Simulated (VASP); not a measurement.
OSZICAR of a VASP run on TlCl (CsCl type):

### OSZICAR
```
       N       E                     dE             d eps       ncg     rms          rms(c)
DAV:   1     0.988173833959E+02    0.98817E+02   -0.10086E+04   592   0.125E+03
DAV:   2    -0.173076009861E+01   -0.10055E+03   -0.97046E+02   698   0.254E+02
DAV:   3    -0.583005482171E+01   -0.40993E+01   -0.40912E+01   626   0.463E+01
DAV:   4    -0.585866359537E+01   -0.28609E-01   -0.28607E-01   686   0.467E+00
DAV:   5    -0.585907266360E+01   -0.40907E-03   -0.40907E-03   656   0.533E-01    0.333E+00
DAV:   6    -0.545536526512E+01    0.40371E+00   -0.77711E-01   644   0.510E+00    0.235E+00
DAV:   7    -0.542736125485E+01    0.28004E-01   -0.17986E-01   592   0.224E+00    0.141E+00
DAV:   8    -0.543057534201E+01   -0.32141E-02   -0.26997E-02   602   0.133E+00    0.222E-01
DAV:   9    -0.543029445550E+01    0.28089E-03   -0.20519E-03   652   0.272E-01    0.126E-01
DAV:  10    -0.543073723595E+01   -0.44278E-03   -0.10762E-03   584   0.203E-01    0.376E-02
DAV:  11    -0.543074160896E+01   -0.43730E-05   -0.59674E-05   644   0.650E-02    0.924E-03
DAV:  12    -0.543074352750E+01   -0.19185E-05   -0.52646E-06   588   0.179E-02    0.409E-03
DAV:  13    -0.543074386848E+01   -0.34098E-06   -0.12117E-06   488   0.726E-03
   1 F= -.54307439E+01 E0= -.54307439E+01  d E =-.543074E+01
       N       E                     dE             d eps       ncg     rms          rms(c)
DAV:   1    -0.678122118651E+01   -0.13505E+01   -0.25586E+01   560   0.443E+01    0.718E+00
DAV:   2    -0.567188600623E+01    0.11093E+01   -0.21132E+00   578   0.112E+01    0.215E+00
DAV:   3    -0.550318824003E+01    0.16870E+00   -0.56633E-01   560   0.608E+00    0.180E+00
DAV:   4    -0.549792219479E+01    0.52660E-02   -0.20108E-02   682   0.111E+00    0.440E-01
DAV:   5    -0.549728218859E+01    0.64001E-03   -0.48499E-03   620   0.511E-01    0.774E-02
DAV:   6    -0.549724552939E+01    0.36659E-04   -0.34629E-04   560   0.151E-01    0.363E-02
DAV:   7    -0.549725666039E+01   -0.11131E-04   -0.34405E-05   602   0.513E-02    0.180E-02
DAV:   8    -0.549725959078E+01   -0.29304E-05   -0.51965E-06   580   0.204E-02    0.258E-03
DAV:   9    -0.549726014572E+01   -0.55495E-06   -0.11386E-06   524   0.903E-03
   2 F= -.54972601E+01 E0= -.54972601E+01  d E =-.665163E-01
       N       E                     dE             d eps       ncg     rms          rms(c)
DAV:   1    -0.803002608265E+01   -0.25328E+01   -0.50720E+01   560   0.617E+01    0.103E+01
DAV:   2    -0.585423574327E+01    0.21758E+01   -0.41382E+00   590   0.154E+01    0.299E+00
DAV:   3    -0.552012151889E+01    0.33411E+00   -0.10682E+00   560   0.817E+00    0.260E+00
DAV:   4    -0.550742781716E+01    0.12694E-01   -0.46213E-02   728   0.165E+00    0.712E-01
DAV:   5    -0.550587982483E+01    0.15480E-02   -0.11173E-02   578   0.749E-01    0.109E-01
DAV:   6    -0.550581329233E+01    0.66532E-04   -0.69074E-04   560   0.210E-01    0.526E-02
DAV:   7    -0.550584456505E+01   -0.31273E-04   -0.77783E-05   578   0.730E-02    0.258E-02
DAV:   8    -0.550585154266E+01   -0.69776E-05   -0.10920E-05   618   0.266E-02    0.353E-03
DAV:   9    -0.550585338799E+01   -0.18453E-05   -0.34761E-06   560   0.147E-02    0.225E-03
DAV:  10    -0.550585334640E+01    0.41590E-07   -0.19279E-07   292   0.331E-03
   3 F= -.55058533E+01 E0= -.55058533E+01  d E =-.751095E-01
       N       E                     dE             d eps       ncg     rms          rms(c)
DAV:   1    -0.586261151039E+01   -0.35676E+00   -0.66951E+00   560   0.217E+01    0.353E+00
DAV:   2    -0.555220606323E+01    0.31041E+00   -0.69561E-01   572   0.631E+00    0.104E+00
DAV:   3    -0.551343771411E+01    0.38768E-01   -0.14044E-01   560   0.300E+00    0.733E-01
DAV:   4    -0.551235754045E+01    0.10802E-02   -0.45445E-03   698   0.533E-01    0.259E-01
DAV:   5    -0.551233872274E+01    0.18818E-04   -0.56258E-04   584   0.165E-01    0.575E-02
DAV:   6    -0.551235661547E+01   -0.17893E-04   -0.45293E-05   614   0.479E-02    0.164E-02
DAV:   7    -0.551236131626E+01   -0.47008E-05   -0.92034E-06   578   0.232E-02    0.470E-03
DAV:   8    -0.551236187590E+01   -0.55965E-06   -0.15966E-06   512   0.969E-03
   4 F= -.55123619E+01 E0= -.55123619E+01  d E =-.816180E-01
       N       E                     dE             d eps       ncg     rms          rms(c)
DAV:   1    -0.551900153486E+01   -0.66402E-02   -0.12643E-01   560   0.301E+00    0.488E-01
DAV:   2    -0.551323140769E+01    0.57701E-02   -0.12337E-02   572   0.840E-01    0.144E-01
DAV:   3    -0.551247116076E+01    0.76025E-03   -0.27183E-03   560   0.417E-01    0.107E-01
DAV:   4    -0.551246114960E+01    0.10011E-04   -0.94930E-05   690   0.756E-02    0.322E-02
DAV:   5    -0.551246309218E+01   -0.19426E-05   -0.16343E-05   590   0.270E-02    0.668E-03
DAV:   6    -0.551246355191E+01   -0.45973E-06   -0.11555E-06   430   0.776E-03
   5 F= -.55124636E+01 E0= -.55124636E+01  d E =-.817197E-01
```

Question: Which electronic solver shows in the log?

Answer: It is blocked Davidson (ALGO = Normal, or the opening steps of other solvers). The INCAR had ALGO = Normal.

Question: Can the final energy be trusted as converged?

Answer: The calculation finished and met its thresholds. It stopped with EDIFF = 1E-6, NELM = 100, NSW = 60 and EDIFFG = -0.01 after 5 ionic steps (RPBE GGA, plane waves, VASP's PBE PAW potentials (set 64)). Energy and stress use the plane-wave basis of the starting cell.

The compound is TlCl in the CsCl type structure. This run relaxes it. Symmetry was kept, so distortions that lower it aren't found.
